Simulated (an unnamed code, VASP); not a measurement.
# Cross-check of As2Se3 between VASP and the unnamed code, part 2 of 2

Aim: how closely do two programs agree when they are given the same cell, functional and k mesh? Of the first pair: The structure shown is frame 165 of the unnamed code's trajectory.

VASP 6.6.1 and the unnamed code.

So far. Step 4 (Side by side): The forces differ by 25 meV/Å r.m.s., which is 2.9 % of the r.m.s. force of 0.858 eV/Å (both taken over all components). Step 5 (unnamed code: dynamics, PBE): This is the run of step 2 again, met here at its other cell.

### Step 6. VASP: single point, PBE, pair 2

Level of this step: PBE; plane waves and PAW (As, Se) (VASP).

The same cell, functional, mesh and smearing now go to VASP, with its own data sets.

Input file INCAR:

```
SYSTEM = As2Se3
PREC = Accurate
ENCUT = 400
EDIFF = 1E-06
NELM = 120
ISMEAR = -1
SIGMA = 0.1
LREAL = Auto
ALGO = Normal
GGA = PE
NBANDS = 124
LORBIT = 11
LWAVE = .FALSE.
LCHARG = .FALSE.
ISIF = 2
LASPH = .TRUE.
GGA_COMPAT = .FALSE.
```

Input file POSCAR:

```
As2Se3
1.0
    9.9238207262      0.0000000000      0.0000000000
    0.0000000000      9.9238207262      0.0000000000
    0.0000000000      0.0000000000      9.9238207262
As Se
14 21
Direct
    0.4661461677      0.9966210871      0.6357753908
    0.2949918263      0.3172017197      0.8598128922
    0.8680120252      0.8396917105      0.7902061329
    0.5821720444      0.3906887384      0.2922839983
    0.2337009166      0.4565665911      0.6115003654
    0.5866473368      0.9507730198      0.2136270957
    0.0321050741      0.6480769028      0.9433608269
    0.9269904459      0.5467264222      0.6604400846
    0.6042254456      0.3098115217      0.0427054268
    0.2884292330      0.9550113800      0.8063024535
    0.6338127394      0.2429581374      0.5599862345
    0.3482893429      0.6009983619      0.7467777990
    0.2334201780      0.4169211752      0.2538408411
    0.7899143098      0.6818322486      0.2998794599
    0.7641608216      0.7506328667      0.9854005095
    0.9285954453      0.0943426226      0.5440802639
    0.5588175314      0.4542992185      0.6305060493
    0.8988020816      0.4477519418      0.9554124352
    0.2977221255      0.5324736456      0.9971891143
    0.5502984335      0.6441845511      0.2526679058
    0.4527591866      0.8845403643      0.4058860101
    0.4249902448      0.8594232237      0.0246361766
    0.5567331527      0.7581063995      0.8424927486
    0.0820835062      0.3471021993      0.8074455617
    0.0772155222      0.0541891087      0.2040574952
    0.2653966726      0.1893192201      0.5782035124
    0.1047255920      0.6488916092      0.5318570484
    0.7833181609      0.8238500297      0.4883188777
    0.7949544049      0.1789491214      0.0561053061
    0.0841908599      0.9301115952      0.9473567953
    0.8116508976      0.1581741593      0.7204189996
    0.0016969547      0.2899249270      0.1962850855
    0.1257927803      0.6503137429      0.2144666917
    0.8105821560      0.4214082575      0.4111234083
    0.4131364434      0.1955328551      0.1355731867
```

Input file KPOINTS:

```
Automatic mesh
0
Gamma
1 1 1
0 0 0
```

Potentials, in the order of the species: As and Se (PBE family, release 64).

Command:

```bash
$ mpirun -np 4 vasp_gam
```

Log:

```text
[... set-up lines as in an earlier step ...]
 entering main loop
       N       E                     dE             d eps       ncg     rms          rms(c)
DAV:   1     0.143201688136E+04    0.14320E+04   -0.75699E+04   248   0.114E+03
DAV:   2     0.470676286253E+02   -0.13849E+04   -0.13271E+04   328   0.223E+02
DAV:   3    -0.122150849236E+03   -0.16922E+03   -0.16400E+03   280   0.831E+01
DAV:   4    -0.129960531407E+03   -0.78097E+01   -0.76282E+01   328   0.173E+01
[...]
DAV:  15    -0.128423108178E+03   -0.10059E-04   -0.11935E-05   304   0.813E-03    0.440E-03
DAV:  16    -0.128423110289E+03   -0.21104E-05   -0.18169E-06   176   0.330E-03    0.252E-03
DAV:  17    -0.128423111226E+03   -0.93698E-06   -0.77403E-07   168   0.199E-03
   1 F= -.12842311E+03 E0= -.12810823E+03  d E =-.629768E+00
```

OUTCAR, selected parts (step 6):

```text
  Total       19.0934318      0.7284353      0.6706161      2.5453431      2.0485776     -1.5094089
  in kB       31.3009735      1.1941663      1.0993799      4.1727290      3.3583525     -2.4744618
  external PRESSURE =      11.1981733 kB  Pullay stress =       0.0000000 kB

 POSITION                                       TOTAL-FORCE (eV/Angst)
 -----------------------------------------------------------------------------------
      4.62595      9.89029      6.30932        -0.068544      1.514559     -1.307015
      2.92745      3.14785      8.53263         3.157340     -0.861293      1.272363
      8.61400      8.33295      7.84186         0.772020     -0.237599     -0.343760
      5.77737      3.87712      2.90057         0.219223      0.098002      0.178437
      2.31921      4.53088      6.06842        -0.509711     -1.753261     -2.251860
      5.82178      9.43530      2.12000         0.023379      0.569176      0.068882
      0.31860      6.43140      9.36174         0.798380      0.358067      0.298934
      9.19929      5.42562      6.55409        -0.887680      0.764617      0.203612
      5.99623      3.07451      0.42380        -0.508214      1.346257     -0.357085
      2.86232      9.47736      8.00160        -0.170575     -0.201466      0.857730
      6.28984      2.41107      5.55720         0.130358     -0.428240     -0.198929
      3.45636      5.96420      7.41089         1.256758      1.343412      1.381743
      2.31642      4.13745      2.51907        -0.947256      0.268026     -0.408205
      7.83897      6.76638      2.97595         0.315036     -0.302583      0.481856
[...]
-----------------------------------------------------------------------------------
    total drift:                               -0.042074     -0.014515     -0.021729

  FREE ENERGIE OF THE ION-ELECTRON SYSTEM (eV)
  ---------------------------------------------------
  free  energy   TOTEN  =      -128.4231112259 eV

  energy  without entropy=     -127.7933432527  energy(sigma->0) =     -128.10822724

[... 2 parts as in an earlier step ...]

[... 1 further part left out ...]
[key lines of the parts left out:]
E-fermi :   2.7048
```

The run ends at a pressure of 1.12 GPa, with forces up to 3.6 eV/Å.

### Step 7. Differences

What differs besides the data sets and the points named for the pairs above, as far as they apply: the data sets hold 546 valence electrons in the unnamed code (on its PAW soft_1 files) and 196 in VASP. Total energies have different zeros and are not compared.

Forces on 7 of the 35 atoms, those with the largest forces and the largest differences (eV/Å; atoms numbered as in POSCAR):

| atom | unnamed code x, y, z | VASP x, y, z |
| --- | --- | --- |
| As1 | -0.072, 1.512, -1.304 | -0.069, 1.515, -1.307 |
| As2 | 3.060, -0.832, 1.243 | 3.157, -0.861, 1.272 |
| As5 | -0.479, -1.668, -2.199 | -0.510, -1.753, -2.252 |
| As12 | 1.202, 1.276, 1.331 | 1.257, 1.343, 1.382 |
| Se16 | 0.994, -0.983, -1.437 | 1.017, -0.987, -1.471 |
| Se24 | -3.349, -0.666, -0.952 | -3.441, -0.652, -0.969 |
| Se31 | -1.183, 0.433, 1.267 | -1.198, 0.443, 1.302 |

The forces differ by 26 meV/Å r.m.s., which is 3.1 % of the r.m.s. force of 0.828 eV/Å (both taken over all components).

### Step 8. The unnamed code: dynamics, PBE

One frame of this run of dynamics is then solved in both programs, so the motion causes no difference.

The structure compared here is frame 495 of the unnamed code's trajectory.

This is the run of step 2 again, met here at its other cell.

### Step 9. VASP: single point, PBE, pair 3

The same cell, functional, mesh and smearing now go to VASP, with its own data sets.

INCAR is that of step 6.

Input file POSCAR:

```
As2Se3
1.0
    9.9238207262      0.0000000000      0.0000000000
    0.0000000000      9.9238207262      0.0000000000
    0.0000000000      0.0000000000      9.9238207262
As Se
14 21
Direct
    0.4110608316      0.1091695733      0.7023373550
    0.3086513838      0.3531856426      0.8730166777
    0.7809442492      0.8646635441      0.7272223269
    0.6276687348      0.3860483886      0.2895261895
    0.2627347946      0.5236347112      0.5644980048
    0.4361469357      0.9762239028      0.2298674133
    0.0427719335      0.6688186116      0.1290792161
    0.8486976168      0.6778382224      0.5714899691
    0.6181806553      0.3695627018      0.9963252057
    0.1730903900      0.0106295753      0.8710462672
    0.6264588178      0.2619988885      0.6716867610
    0.3810014413      0.6280041903      0.7812479905
    0.3059617947      0.3896429719      0.2754989308
    0.8031592085      0.7005521554      0.2018926032
    0.7226320585      0.6575725399      0.9742525854
    0.9619134595      0.9829432906      0.4782770801
    0.5883333810      0.4962873812      0.6197476929
    0.8521556323      0.4425208920      0.9795124272
    0.3139210276      0.5643403034      0.9996815011
    0.5516203034      0.6730349312      0.2982352344
    0.4737608759      0.0944640476      0.4540722897
    0.3539538951      0.8745519734      0.9957636276
    0.5363236748      0.8877877022      0.7662569901
    0.0965094016      0.4113783504      0.7735241508
    0.1214354867      0.0381944626      0.3279343803
    0.3067788188      0.2673911665      0.5184768188
    0.0769820436      0.7465227561      0.5815758022
    0.7272415735      0.8757890977      0.4342761844
    0.6443549492      0.0999640186      0.0244526787
    0.9886368362      0.9058854421      0.9547441718
    0.8321968149      0.2204541033      0.8588662810
    0.0626647025      0.2787864751      0.3268082011
    0.2065859568      0.6856582951      0.3421591435
    0.8479816627      0.4651914950      0.3340263888
    0.3096234893      0.1731247518      0.1479035183
```

KPOINTS is that of step 6.

Command:

```bash
$ mpirun -np 4 vasp_gam
```

Log:

```text
[... set-up lines as in an earlier step ...]
 entering main loop
       N       E                     dE             d eps       ncg     rms          rms(c)
DAV:   1     0.144061338347E+04    0.14406E+04   -0.75488E+04   248   0.114E+03
DAV:   2     0.553045420345E+02   -0.13853E+04   -0.13245E+04   328   0.223E+02
DAV:   3    -0.121041498372E+03   -0.17635E+03   -0.17055E+03   296   0.842E+01
DAV:   4    -0.128789975831E+03   -0.77485E+01   -0.75793E+01   336   0.177E+01
[...]
DAV:  15    -0.127585281766E+03   -0.80765E-05   -0.11072E-05   288   0.788E-03    0.371E-03
DAV:  16    -0.127585283038E+03   -0.12724E-05   -0.14161E-06   168   0.293E-03    0.226E-03
DAV:  17    -0.127585283824E+03   -0.78580E-06   -0.67982E-07   160   0.191E-03
   1 F= -.12758528E+03 E0= -.12723848E+03  d E =-.693605E+00
```

From OUTCAR (step 9):

```text
  Total        7.1855785     -2.0504279      7.1728518      0.0564626      7.6258685     -9.9734297
  in kB       11.7797369     -3.3613858     11.7588733      0.0925624     12.5015300    -16.3500236
  external PRESSURE =       6.7257414 kB  Pullay stress =       0.0000000 kB

 POSITION                                       TOTAL-FORCE (eV/Angst)
 -----------------------------------------------------------------------------------
      4.07929      1.08338      6.96987         0.398345      0.099779      0.176359
      3.06300      3.50495      8.66366        -0.633367     -0.215632     -0.388664
      7.74995      8.58077      7.21682        -0.193195      0.669271      0.333243
      6.22887      3.83108      2.87321        -0.765887      0.683457     -0.544841
      2.60733      5.19646      5.60198        -0.945179      0.186942      1.515529
      4.32824      9.68787      2.28116         0.539399      0.077146     -0.878308
      0.42446      6.63724      1.28096         1.506221      0.589628     -0.103149
      8.42232      6.72675      5.67136        -0.526729     -0.558871     -0.173326
      6.13471      3.66747      9.88735        -0.197350     -0.545576      1.550949
      1.71772      0.10549      8.64411         1.114354      0.073956      0.719473
      6.21687      2.60003      6.66570         0.346823      0.579815     -0.087620
      3.78099      6.23220      7.75297         0.914254     -0.093940     -0.972617
      3.03631      3.86675      2.73400        -0.451294     -1.143660      0.181929
      7.97041      6.95215      2.00355        -0.940163     -0.008925      0.579719
[...]
-----------------------------------------------------------------------------------
    total drift:                                0.021564      0.003523     -0.009537

  FREE ENERGIE OF THE ION-ELECTRON SYSTEM (eV)
  ---------------------------------------------------
  free  energy   TOTEN  =      -127.5852838242 eV

  energy  without entropy=     -126.8916791826  energy(sigma->0) =     -127.23848150

[... 2 parts as in an earlier step ...]

[... 1 further part left out ...]
[key lines of the parts left out:]
E-fermi :   2.7161
```

The run ends at a pressure of 0.67 GPa, with forces up to 1.8 eV/Å.

### Step 10. Side by side

What differs besides the data sets and the points named for the pairs above, as far as they apply: the data sets hold 546 valence electrons in the unnamed code (on its PAW soft_1 files) and 196 in VASP. Total energies have different zeros and are not compared.

Forces on 10 of the 35 atoms, those with the largest forces and the largest differences (eV/Å; atoms numbered as in POSCAR):

| atom | unnamed code x, y, z | VASP x, y, z |
| --- | --- | --- |
| As2 | -0.662, -0.176, -0.389 | -0.633, -0.216, -0.389 |
| As5 | -0.947, 0.190, 1.515 | -0.945, 0.187, 1.516 |
| As7 | 1.490, 0.596, -0.099 | 1.506, 0.590, -0.103 |
| As9 | -0.169, -0.532, 1.550 | -0.197, -0.546, 1.551 |
| As10 | 1.085, 0.042, 0.743 | 1.114, 0.074, 0.719 |
| As12 | 0.905, -0.103, -0.930 | 0.914, -0.094, -0.973 |
| Se16 | -0.935, 0.498, 1.175 | -0.946, 0.487, 1.190 |
| Se19 | -0.223, 0.251, 0.502 | -0.235, 0.265, 0.550 |
| Se29 | 0.203, 1.412, -0.017 | 0.204, 1.413, -0.013 |
| Se30 | -0.710, -1.023, 0.410 | -0.742, -1.046, 0.421 |

The forces differ by 16 meV/Å r.m.s., which is 2.7 % of the r.m.s. force of 0.606 eV/Å (both taken over all components).

### Step 11. What came out

```json
{
 "r.m.s. force difference (single point, PBE, pair 1)": "2.9 % of the r.m.s. force",
 "r.m.s. force difference (single point, PBE, pair 2)": "3.1 % of the r.m.s. force",
 "r.m.s. force difference (single point, PBE, pair 3)": "2.7 % of the r.m.s. force"
}
```

What this shows: The r.m.s. force difference is 3.1 % of the r.m.s. force (single point, PBE, pair 2), at about the 3 % picked in this series as the mark of a large difference. The data sets hold unlike numbers of valence electrons (546 in the unnamed code and 196 in VASP), so part of the differences may come from the potentials. What causes the difference of the single point, PBE, pair 2 pair stays open here; the unnamed code's own log doubts the convergence of this run. 3 further pairs of this series are not shown here. How closely two codes agree says nothing of how well the functional describes the real material.

[Lines on the potential files, build, host, timing and source positions are cut from VASP's logs without a mark.]

[Logs are printed without paths, hosts, clocks, repeated set-up lines and the standing remarks that a program may print on its own settings, such as how far it seeks lower states.]

[Hosts, paths, dates, database ids (printed as entryN), source tags and the programs' standing remarks are cut or masked in the printed files.]

[VASP runs that did not converge can be left out without a line of their own.]
